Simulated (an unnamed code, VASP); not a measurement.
# AsP in two plane-wave programs

Aim: how closely do two programs agree when they are given the same cell, functional and k mesh? The cell is taken from a series of runs on this material, whose earlier steps may have relaxed, scaled, displaced or heated it; both programs get it as it stands.

Main program and level: unnamed code; plane waves, with VASP 6.6.1 beside it; HSE06.

**1. The starting structure**

The cell holds 4 atoms: 2 P and 2 As. Its edges and angles: a = 3.429 Å, b = 3.429 Å, c = 34.600 Å, α = 90.0°, β = 90.0°, γ = 120.0°. Vacuum lies along c.

**2. The unnamed code: single point, HSE06**

The unnamed code runs on its default PAW (the set named soft_2) files.

With cell and atoms fixed, the geometry can't cause a difference; cores, projectors, grids and the points listed under the comparison can.

input.yaml reads:

```yaml
crystal:
  lattice:
    - [3.4288969082, 0.0, 0.0]
    - [-1.7144484541, 2.9695118294, 0.0]
    - [0.0, 0.0, 34.6]
  atoms:
    - { symbol: P, position: [0.3333333333, 0.6666666667, 0.4559815714] }
    - { symbol: As, position: [0.6666666667, 0.3333333333, 0.417764162] }
    - { symbol: P, position: [0.3333333333, 0.6666666667, 0.582235838] }
    - { symbol: As, position: [0.6666666667, 0.3333333333, 0.5440271961] }
  periodic: [true, true, false]
kpoints:
  mp_grid: { grid: [6, 6, 1] }
  band_path:
    path:
      - [0.0, 0.0, 0.0]
      - [0.5, 0.0, 0.0]
      - [0.3333333333, 0.3333333333, 0.0]
      - [0.0666666667, 0.0666666667, 0.0]
      - [0.35, 0.0, 0.0]
      - [0.25, 0.0, 0.0]
    npoints: 1
hamiltonian:
  xc: hse06
scf:
  occupations: { method: fixed }
  n_extra_bands: 5
output:
  eigenvalues: true
```

On the command line:

```
$ dft run input.yaml --threads 4 --pin off --max-ram 17510MiB --backend cpu --events-out ev --progress --plain --runs-dir out
```

Numbers of over 12 decimals in the logs are rounded to 6 here.

Output:

```text
scf.n_extra_bands = 5 over 20 filled bands (N_el = 40.0): the run solves 25 bands
Engine: dft, aarch64-unknown-linux-gnu
Pseudopotentials: kind: paw
Pseudopotential: P, paw, valence charge 5, recommended cutoff 420 eV (normal), P.paw
Pseudopotential: As, paw, valence charge 15, recommended cutoff 420 eV (normal), As.paw
Functional definition: HSE06
  parameter a = 0.25
  parameter omega = 0.11/bohr
  exchange = pbe_x - a*pbe_x_sr(omega) + a*exact_x_sr(omega)
  correlation = pbe_c
davidson cushion auto → on  (no smearing: the cushion is to keep the highest requested band from converging to the state above it; pin scf.eigensolver.cushion to override)
Crystal: 4 atoms, lattice volume = 352.302 Å³
Basis set: ecut = 420 eV, 6859 PW (Γ)
Bands: 25, of which v1, the nominal top of the filled ones, is band 20 counted from 1 (19 counted from 0)
Symmetry: 6 space group operations
Space group: P3m1 (ITA 156), of the structure as read, at distance tolerance 7.1e-5 Å
k-points: 7 of 36 (time reversal used)
Non-local potential: P, projectors of the file, l = 0: 2, l = 1: 2, l = 2: 2
Non-local potential: As, projectors of the file, l = 0: 2, l = 1: 2, l = 2: 3, l = 3: 1
PAW form: soft (Blöchl's): semilocal exchange-correlation on the pseudo side does not see the compensation charge
PAW frozen core: P, regenerated for the run's functional, and the local potential with it (the file was generated under x = pbe(κ = 0.804, μ = 0.219515), c = pbe(β = 0.066725))
PAW frozen core: As, regenerated for the run's functional, and the local potential with it (the file was generated under x = pbe(κ = 0.804, μ = 0.219515), c = pbe(β = 0.066725))
PAW one-centre angular grid: P, 110 points (default); XC on 64 Gauss nodes
PAW one-centre angular grid: As, 590 points (default); XC on 64 Gauss nodes
Initial density: superposition of atomic densities (neutral atoms: chi_scale 0, normalization atom), corrected by the library's trained network
Initial wavefunctions: pseudopotential atomic-orbital guess
Functional: x = pbe(κ = 0.804, μ = 0.219515), c = pbe(β = 0.066725), warm-up for x = pbe(κ = 0.804, μ = 0.219515) + 0.25 (exact − pbe) at short range (hse, ω = 0.207870 Å⁻¹), c = pbe(β = 0.066725); HSE06 as pw.x's `hse` composes it (authors' and Libxc's form: `xc: wpbeh`)
SCF iter   1: F=—  HF=-11223.327637 eV  |F-HF|=—  |Δ(HF+E_count)|=         —  Δρ=1.31e-3  dr2=1.01e-1  ethr=1.77e-3  ⟨swp⟩=8.4  Hψ=830  notcnv=0
preconditioner: auto → none  [insulator: Δε(μ)=0.884 eV  Ē_g=8.830 eV  n_scr=20 (ndim 8)  ℏωp=8.8 eV  f_vac=0.721]
SCF iter   2: F=—  HF=-11223.438139 eV  |F-HF|=—  |Δ(HF+E_count)|=   1.11e-1  Δρ=4.47e-3  dr2=1.36e0  ethr=2.52e-4  ⟨swp⟩=5.9  Hψ=527  notcnv=0  defer=11  recentre
SCF iter   3: F=—  HF=-11223.318884 eV  |F-HF|=—  |Δ(HF+E_count)|=   1.19e-1  Δρ=7.90e-4  dr2=2.64e-2  ethr=2.52e-4  ⟨swp⟩=4.9  Hψ=490  notcnv=0
SCF iter   4: F=—  HF=-11223.317114 eV  |F-HF|=—  |Δ(HF+E_count)|=   1.77e-3  Δρ=4.78e-4  dr2=4.52e-3  ethr=6.60e-5  ⟨swp⟩=3.4  Hψ=421  notcnv=0
iter 5 solved again at ethr=6.94e-7 eV; its pass at ethr=1.13e-5 eV (dr2=2.77e-4 eV) is discarded
SCF iter   5: F=—  HF=-11223.316922 eV  |F-HF|=—  |Δ(HF+E_count)|=   1.92e-4  Δρ=2.92e-4  dr2=2.93e-4  ethr=6.94e-7  ⟨swp⟩=4.0  Hψ=882  notcnv=0
SCF iter   6: F=-11223.317174 eV  HF=-11223.317115 eV  |F-HF|=5.87e-5  |Δ(HF+E_count)|=   1.93e-4  Δρ=1.21e-4  dr2=4.26e-5  ethr=6.94e-7  ⟨swp⟩=3.6  Hψ=453  notcnv=0
SCF 1 stopped early in 6 iterations: F = -11223.317174 eV  dr2 = 4.26e-5
  greatest PAW one-centre occupation: 0.999 electrons in one spin orbital (limit 2), on the As atom at site 3 (counted from 0), in its partial waves of l = 2
Initial density: handed on by an earlier stage of this run
Initial wavefunctions: those handed on with the density
Functional: x = pbe(κ = 0.804, μ = 0.219515) + 0.25 (exact − pbe) at short range (hse, ω = 0.207870 Å⁻¹), c = pbe(β = 0.066725); HSE06 as pw.x's `hse` composes it (authors' and Libxc's form: `xc: wpbeh`)
Exchange kernel: α = 0.2500, screened, ω = 0.2079 Å⁻¹, Wigner–Seitz truncation, v(0) = 1045.8184 eV·Å³, q-mesh 6×6×1, nearest image of the exchange supercell L = 20.57 Å, pair-density grid 18×18×144, without the augmentation charges, whose exchange is taken in its separable form by FFT convolution over the k-point mesh (sized by the pseudopotential files, 20×20×240 at the most), smooth part of the exact exchange by density-matrix convolution
Frozen-core exchange: fock
SCF iter   1: F=—  HF=-11226.434142 eV  |F-HF|=—  |Δ(HF+E_count)|=         —  Δρ=2.66e-3  dr2=1.57e-2  ethr=1.07e-6  ⟨swp⟩=10.4  Hψ=1036  notcnv=0
preconditioner: auto → none  [insulator: Δε(μ)=1.411 eV  Ē_g=10.150 eV  n_scr=20 (ndim 8)  ℏωp=8.8 eV  f_vac=0.719]
SCF iter   2: F=—  HF=-11226.418570 eV  |F-HF|=—  |Δ(HF+E_count)|=   1.56e-2  Δρ=1.16e-3  dr2=4.51e-3  ethr=1.07e-6  ⟨swp⟩=5.0  Hψ=749  notcnv=0
SCF iter   3: F=—  HF=-11226.418030 eV  |F-HF|=—  |Δ(HF+E_count)|=   5.40e-4  Δρ=5.17e-4  dr2=3.06e-3  ethr=1.07e-6  ⟨swp⟩=5.0  Hψ=545  notcnv=0
[...]
SCF iter   6: F=—  HF=-11226.429009 eV  |F-HF|=—  |Δ(HF+E_count)|=   6.77e-5  Δρ=7.92e-5  dr2=7.31e-5  ethr=9.70e-7  ⟨swp⟩=3.0  Hψ=422  notcnv=0
SCF iter   7: F=—  HF=-11226.429294 eV  |F-HF|=—  |Δ(HF+E_count)|=   2.85e-4  Δρ=8.71e-5  dr2=6.60e-5  ethr=7.52e-8  ⟨swp⟩=5.6  Hψ=604  notcnv=0
SCF iter   8: F=-11226.429278 eV  HF=-11226.429282 eV  |F-HF|=3.89e-6  |Δ(HF+E_count)|=   1.19e-5  Δρ=2.24e-5  dr2=6.99e-6  ethr=7.52e-8  ⟨swp⟩=3.0  Hψ=430  notcnv=0
SCF 2 stopped early in 8 iterations: F = -11226.429278 eV  dr2 = 6.99e-6
hybrid outer 1: dexx = +1.371e-2 eV, tail = 1.18e-4 eV
Exchange kernel: α = 0.2500, screened, ω = 0.2079 Å⁻¹, Wigner–Seitz truncation, v(0) = 1045.8184 eV·Å³, q-mesh 6×6×1, nearest image of the exchange supercell L = 20.57 Å, pair-density grid 18×18×144, without the augmentation charges, whose exchange is taken in its separable form by FFT convolution over the k-point mesh (sized by the pseudopotential files, 20×20×240 at the most), smooth part of the exact exchange by density-matrix convolution
Frozen-core exchange: fock
SCF iter   1: F=—  HF=-11226.429747 eV  |F-HF|=—  |Δ(HF+E_count)|=         —  Δρ=2.81e-5  dr2=1.02e-5  ethr=1.47e-6  ⟨swp⟩=2.4  Hψ=388  notcnv=0
preconditioner: auto → none  [insulator: Δε(μ)=1.440 eV  Ē_g=10.170 eV  n_scr=20 (ndim 8)  ℏωp=8.8 eV  f_vac=0.719]
iter 2 solved again at ethr=1.05e-9 eV; its pass at ethr=1.95e-8 eV (dr2=4.20e-7 eV) is discarded
SCF iter   2: F=—  HF=-11226.429748 eV  |F-HF|=—  |Δ(HF+E_count)|=   5.02e-7  Δρ=7.76e-6  dr2=5.78e-7  ethr=1.05e-9  ⟨swp⟩=2.9  Hψ=1013  notcnv=0
SCF iter   3: F=—  HF=-11226.429749 eV  |F-HF|=—  |Δ(HF+E_count)|=   8.04e-7  Δρ=5.75e-6  dr2=8.08e-7  ethr=1.05e-9  ⟨swp⟩=5.0  Hψ=586  notcnv=0
SCF iter   4: F=—  HF=-11226.429749 eV  |F-HF|=—  |Δ(HF+E_count)|=   5.17e-8  Δρ=3.78e-6  dr2=5.69e-7  ethr=1.05e-9  ⟨swp⟩=4.0  Hψ=463  notcnv=0
SCF iter   5: F=—  HF=-11226.429749 eV  |F-HF|=—  |Δ(HF+E_count)|=   5.71e-8  Δρ=1.69e-6  dr2=1.46e-7  ethr=1.05e-9  ⟨swp⟩=2.9  Hψ=391  notcnv=0
SCF iter   6: F=-11226.429749 eV  HF=-11226.429749 eV  |F-HF|=2.65e-9  |Δ(HF+E_count)|=   1.20e-8  Δρ=3.65e-7  dr2=6.77e-9  ethr=2.66e-10  ⟨swp⟩=3.3  Hψ=428  notcnv=0
SCF 3 converged in 6 iterations: F = -11226.429749 eV  dr2 = 6.77e-9
hybrid outer 2: dexx = +1.121e-6 eV, tail = 5.02e-8 eV, Δε = 3.87e-3 eV (about 1.58e-4 eV left of the loop's levels)
NSCF: frozen V_eff on 6 k-points
hybrid SCF converged: 2 outer / 14 inner (+6 warm-up), last move |dexx| = 1.12e-6 eV, tail = 5.02e-8 eV
Stability not checked: this state was not tested for a lower state beside it, because the functional holds exact exchange (a hybrid, or Hartree-Fock), whose exchange loop this test does not read (fock_operator; see scf.lower_state_search)
Free energy (F): -11226.429749 eV
Frozen-core exchange: fock
Harris-Foulkes:  -11226.429749 eV  (|F-HF|=2.65e-9)
Internal energy: -11226.429749 eV  (E = F + TS)
E sigma→0 (E₀):  -11226.429749 eV
Fermi energy:    -5.580780 eV
--- Per-component energies (eV) ---
  E_band       = -1134.514451
  E_kinetic    = 340.323780
  E_local      = -89473.882870  (includes V_loc(G=0)·N_el)
  E_nonlocal   = -1274.895597
  E_hartree    = 44598.558136
  E_xc         = -226.652035
  E_vxc        = -223.814076  (∫ρ·V_xc dr)
  E_exx        = -137.909685  (= α·E_x^exact, valence–valence)
  E_paw        = -4723.255626  (= ΣΔE_a)
  E_vpaw       = 576.458493  (= ΣTr[D̂ρ^β])
  E_aug_tail   = 0.000023  (compensation charges beyond the density's cutoff)
  E_ewald      = 39672.955919
  E_core_change = -1.671792  (= ΣΔE_core)
  E_smearing   = -0.000000  (= −TS)
  E_closure    = -0.000000  (closes the sum)
  Σ components = -11226.429749   (vs F -11226.429749, Δ=0.00e0)
--- Band table (eV; the first three rows and the last of 7) ---
  k-point 0: bands = [... 16 lower, -6.4340, -6.0181, -6.0181, -5.6098, -2.6583, -2.0385, -1.7905, -1.7905, ... 1 higher]
  k-point 1: bands = [... 16 lower, -7.2985, -7.2266, -6.8072, -5.5808, -3.0453, -2.5226, -0.9932, -0.7418, ... 1 higher]
  k-point 2: bands = [... 16 lower, -8.2786, -7.8565, -7.1244, -6.6947, -4.1352, -3.1865, -1.6807, -0.7849, ... 1 higher]
  k-point 6: bands = [... 16 lower, -8.9037, -8.8826, -7.9411, -7.8932, -4.1403, -2.9127, -1.0934, -0.8895, ... 1 higher]
  the weakly bound empty levels are not read free of the cell's end (exact_exchange)
```

It took 94 s on 4 threads of Arm Neoverse V2, shared host; peak memory 4.7 GiB.

**3. VASP: single point, HSE06**

The same cell, functional and mesh now go to VASP, with its own data sets.

Lines of VASP's logs that name or quote its potential files are left out.

The run reads the wave functions of an earlier VASP run, which isn't shown here.

INCAR reads:

```
SYSTEM = AsP
PREC = Accurate
ENCUT = 400
EDIFF = 1E-06
NELM = 100
ISMEAR = 0
SIGMA = 0.01
LREAL = .FALSE.
ALGO = Normal
LHFCALC = .TRUE.
AEXX = 0.25
GGA = PE
HFSCREEN = 0.208
LASPH = .TRUE.
NBANDS = 16
PRECFOCK = Fast
LORBIT = 11
LWAVE = .FALSE.
LCHARG = .FALSE.
KPAR = 4
NCORE = 2
ISIF = 2
LDIPOL = .TRUE.
IDIPOL = 3
DIPOL = 0.5 0.5 0.5
LVHAR = .TRUE.
```

POSCAR reads:

```
AsP
1.0
    3.4288969082      0.0000000000      0.0000000000
   -1.7144484541      2.9695118294      0.0000000000
    0.0000000000      0.0000000000     34.6000000000
P As
2 2
Direct
    0.3333333333      0.6666666667      0.4559815714
    0.3333333333      0.6666666667      0.5822358380
    0.6666666667      0.3333333333      0.4177641620
    0.6666666667      0.3333333333      0.5440271961
```

KPOINTS reads:

```
Automatic mesh
0
Gamma
6 6 1
0 0 0
```

PAW data sets: P and As (PBE family, release 64).

On the command line:

```
$ mpirun -np 8 vasp_std
```

Output:

```text
[banner, memory and clock lines left out]
running    8 mpi-ranks, on    1 nodes
 distrk:  each k-point on    2 cores,    4 groups
 distr:  one band on    2 cores,    1 groups

 POSCAR found type information on POSCAR P As
 POSCAR found :  2 types and       4 ions
 LDA part: xc-table for (Slater+PW92), standard interpolation
 found WAVECAR, reading the header
 POSCAR, INCAR and KPOINTS ok, starting setup
 FFT: planning ... GRIDC
 FFT: planning ... GRID_SOFT
 FFT: planning ... GRID
 reading WAVECAR
 the WAVECAR file was read successfully
 initial charge from wavefunction
 entering main loop
       N       E                     dE             d eps       ncg     rms          rms(c)
DAV:   1    -0.237901455465E+02   -0.23790E+02   -0.91641E-01   280   0.650E+00    0.298E+00
DAV:   2    -0.237968751157E+02   -0.67296E-02   -0.46025E-02   288   0.112E+00    0.197E+00
DAV:   3    -0.237943984055E+02    0.24767E-02   -0.44740E-03   288   0.382E-01    0.116E+00
DAV:   4    -0.237935882488E+02    0.81016E-03   -0.95696E-04   304   0.178E-01    0.666E-01
DAV:   5    -0.237932477175E+02    0.34053E-03   -0.24363E-04   304   0.927E-02    0.375E-01
DAV:   6    -0.237931268211E+02    0.12090E-03   -0.10256E-04   296   0.591E-02    0.206E-01
DAV:   7    -0.237930733119E+02    0.53509E-04   -0.30558E-05   296   0.353E-02    0.115E-01
DAV:   8    -0.237930464022E+02    0.26910E-04   -0.16159E-05   280   0.263E-02    0.646E-02
DAV:   9    -0.237930332468E+02    0.13155E-04   -0.91278E-06   296   0.197E-02    0.359E-02
DAV:  10    -0.237930263418E+02    0.69050E-05   -0.50667E-06   264   0.152E-02    0.206E-02
DAV:  11    -0.237930232165E+02    0.31253E-05   -0.33858E-06   256   0.125E-02    0.121E-02
DAV:  12    -0.237930231032E+02    0.11334E-06   -0.25467E-06   256   0.106E-02
   1 F= -.23793023E+02 E0= -.23793023E+02  d E =-.183257E-38
```

Hardware: 8 MPI ranks of AMD EPYC 7R43 (Zen 3), shared host.

Parts of OUTCAR (step 3):

```text
ion  position               nearest neighbor table
   1  0.333  0.667  0.456-   3 2.38   3 2.38   3 2.38
   2  0.333  0.667  0.582-   4 2.38   4 2.38   4 2.38
   3  0.667  0.333  0.418-   1 2.38   1 2.38   1 2.38
   4  0.667  0.333  0.544-   2 2.38   2 2.38   2 2.38

  LATTYP: Found a hexagonal cell.
 ALAT       =     3.4288969082
 C/A-ratio  =    10.0907087400

 Subroutine GETGRP returns: Found  6 space group operations
 (whereof  6 operations were pure point group operations)

The static configuration has the point symmetry C_3v.

 Found      7 irreducible k-points:

   k-points           NKPTS =      7   k-points in BZ     NKDIM =     36   number of bands    NBANDS=     16

   dimension x,y,z NGX =    24 NGY =   24 NGZ =  240
   dimension x,y,z NGXF=    48 NGYF=   48 NGZF=  480

   ENCUT  =  400.0 eV  29.40 Ry    5.42 a.u.   5.59  5.59 56.42*2*pi/ulx,y,z

   NELECT =      20.0000    total number of electrons

 k-points in reciprocal lattice and weights: Automatic mesh
   0.00000000  0.00000000  0.00000000       0.028
   0.16666667 -0.00000000  0.00000000       0.167
   0.33333333  0.00000000  0.00000000       0.167
   0.50000000  0.00000000  0.00000000       0.083
   0.16666667  0.16666667  0.00000000       0.167
   0.33333333  0.16666667  0.00000000       0.333
   0.33333333  0.33333333  0.00000000       0.056

  exchange ACFDT corr.  =         0.00000000  see jH, gK, PRB 81, 115126

 dipolmoment           0.000000      0.000000      0.059928 electrons x Angstroem

 average (electrostatic) potential at core
       1 -88.2697       2 -87.8478       3 -54.0839       4 -53.7098

 E-fermi :  -3.0397

 k-point     1 :       0.0000    0.0000    0.0000
  band No.  band energies     occupation
    ...
      6      -3.9840      2.00000
      7      -3.9840      2.00000
      8      -3.5703      2.00000
      9      -3.5703      2.00000
     10      -3.1566      2.00000
     11      -0.2028      0.00000
     12       0.4084      0.00000
     13       0.6581      0.00000
     14       0.6581      0.00000
     15       1.0599      0.00000
    ...

 k-point     2 :       0.1667   -0.0000    0.0000
  band No.  band energies     occupation
    ...
      6      -6.1706      2.00000
      7      -4.8395      2.00000
      8      -4.7741      2.00000
      9      -4.3569      2.00000
     10      -3.1304      2.00000
     11      -0.5903      0.00000
     12      -0.0700      0.00000
     13       1.4542      0.00000
     14       1.7496      0.00000
     15       1.9108      0.00000
    ...

 k-point     3 :       0.3333    0.0000    0.0000
  band No.  band energies     occupation
    ...
      6      -7.6366      2.00000
      7      -5.8234      2.00000
      8      -5.4034      2.00000
      9      -4.6702      2.00000
     10      -4.2429      2.00000
     11      -1.6749      0.00000
     12      -0.7295      0.00000
     13       0.7803      0.00000
     14       1.6719      0.00000
     15       1.7848      0.00000
    ...

  Total       -0.2878874     -0.2878874     -0.6997826      0.0000000     -0.0000000      0.0000000
  in kB       -1.3092350     -1.3092350     -3.1824249      0.0000000     -0.0000000      0.0000000
  external PRESSURE =      -1.9336317 kB  Pullay stress =       0.0000000 kB

  energy-cutoff  :      400.00
  volume of cell :      352.30
      direct lattice vectors                 reciprocal lattice vectors
     3.428896908  0.000000000  0.000000000     0.291638981  0.168377844  0.000000000
    -1.714448454  2.969511829  0.000000000     0.000000000  0.336755688  0.000000000
     0.000000000  0.000000000 34.600000000     0.000000000  0.000000000  0.028901734

 POSITION                                       TOTAL-FORCE (eV/Angst)
 -----------------------------------------------------------------------------------
     -0.00000      1.97967     15.77696        -0.000000      0.000000     -0.603686
     -0.00000      1.97967     20.14536         0.000000     -0.000000     -0.451164
      1.71445      0.98984     14.45464         0.000000      0.000000      0.438935
      1.71445      0.98984     18.82334         0.000000     -0.000000      0.615914
 -----------------------------------------------------------------------------------
    total drift:                                0.000000     -0.000001     -0.002198

  FREE ENERGIE OF THE ION-ELECTRON SYSTEM (eV)
  ---------------------------------------------------
  free  energy   TOTEN  =       -23.7930231032 eV

  energy  without entropy=      -23.7930231032  energy(sigma->0) =      -23.79302310

 vacuum level on the upper side and lower side of the slab         2.967         1.903

 total charge
# of ion       s       p       d       tot
------------------------------------------
    1        1.107   1.333   0.000   2.440
    2        1.106   1.334   0.000   2.440
    3        1.302   1.422   0.060   2.784
    4        1.303   1.418   0.062   2.784
--------------------------------------------------
tot          4.817   5.507   0.122  10.447

[... 3 further parts left out ...]
```

**4. Side by side**

Known differences besides the potentials themselves: exact exchange at q = 0 is treated differently, which shows on coarse meshes; VASP keeps PBE cores, the unnamed code makes them for the functional; fixed occupations in the unnamed code, narrow Gaussian smearing in VASP; the unnamed code cuts the interaction across the vacuum, VASP repeats the sheet with a dipole correction (LDIPOL); the data sets hold 40 valence electrons in the unnamed code (on its default PAW (the set named soft_2) files) and 20 in VASP; the cutoff is 420 eV in the unnamed code and 400 eV in VASP; VASP takes a coarser grid for exact exchange (PRECFOCK = Fast). Total energies have different zeros and are not compared.

The two programs side by side:

```
              quantity  unnamed  VASP  difference
gap on the k mesh (eV)   1.440  1.456      -0.015
```

A gap on the mesh is an upper bound, since the band edges may lie between its points. Where the cell holds vacuum, a pressure given here is an average over it and none of the material.

**5. What came out**

* difference in gap on the k mesh (single point, HSE06): -0.015 eV

**Reading.** The difference in gap on the k mesh is -0.015 eV (single point, HSE06), within the 0.08 eV picked in this series as the mark of a large difference. The data sets hold unlike numbers of valence electrons (40 in the unnamed code and 20 in VASP), so part of the differences may come from the potentials. Such differences can come from data sets, numerical settings and the points named under the comparisons, not from the functional's error against experiment.

[Lines on the potential files, build, host, timing and source positions are cut from VASP's logs without a mark.]

[Logs are printed without paths, hosts, clocks, repeated set-up lines and the standing remarks that a program may print on its own settings, such as how far it seeks lower states.]

[Hosts, paths, dates, database ids (printed as entryN), source tags and the programs' standing remarks are cut or masked in the printed files.]

[VASP runs that did not converge can be left out without a line of their own.]
